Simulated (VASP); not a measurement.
Runs of VASP 6.6.1 on BPF2. The cell holds a slab with vacuum, 4 atoms: a = 3.119 Å, b = 3.119 Å, c = 32.000 Å, α = 90.00°, β = 90.00°, γ = 120.00°. The cell was built by a generator and needn't be a form met in nature.

| task | level | cell | k mesh | smearing | exchange at q = 0 | grid for exact exchange (PRECFOCK) | screening parameter | gap on the mesh (eV) | largest force (eV/Å) |
| --- | --- | --- | --- | --- | --- | --- | --- | --- | --- |
| single point | PBE+D3(BJ) | P3m1, 67.4 Å³/atom | 9 × 9 × 1 | gaussian 0.1 eV | - | - | - | 0.58 | 1.15 |
| single point | PBE+D3(BJ) | P3m1, 67.4 Å³/atom | 6 × 6 × 1 | gaussian 0.1 eV | - | - | - | 0.57 | (b) |
| relaxation of the atoms | PBE+D3(BJ) | atoms relaxed from: strain along x +0.050, atoms relaxed | 9 × 9 × 1 | gaussian 0.02 eV | - | - | - | 0.91 | 0.01 |
| single point | PBE+D3(BJ) | P3m1, 74.52 Å³/atom | 9 × 9 × 1 | gaussian 0.1 eV | - | - | - | 0.91 | (a) |
| single point | HSE06+D3(BJ) | level: DFT HSE06+D3(BJ), scalar-relativistic, plane waves, PAW | 9 × 9 × 1 | gaussian 0.02 eV | truncated | Normal | 0.2079 1/A | 2.05 | 0.73 |

Alike in all rows: potentials or basis VASP PAW PBE potentials, release 64 (B, P, F); no spin polarisation; cutoff (eV) 520.

Fill in the values left out.

(a) 0.23; (b) 1.12.

Caveats: the PAW data sets were made with another functional, which shifts forces and pressure a little (some runs).

A k mesh can miss the band edges.

Wall-clock times with 4 atoms in the input: PBE+D3(BJ) single point (3 runs), 27 to 39 s each on one MPI rank of Intel Xeon 6975P-C (Granite Rapids); PBE+D3(BJ) relaxation, 9.9 min on one MPI rank of Intel Xeon Platinum 8488C (Sapphire Rapids); HSE06+D3(BJ) single point, 66 min on one MPI rank of Intel Xeon 6975P-C (Granite Rapids). This isn't a like-for-like benchmark. The hosts were shared with other jobs, which can slow a run.
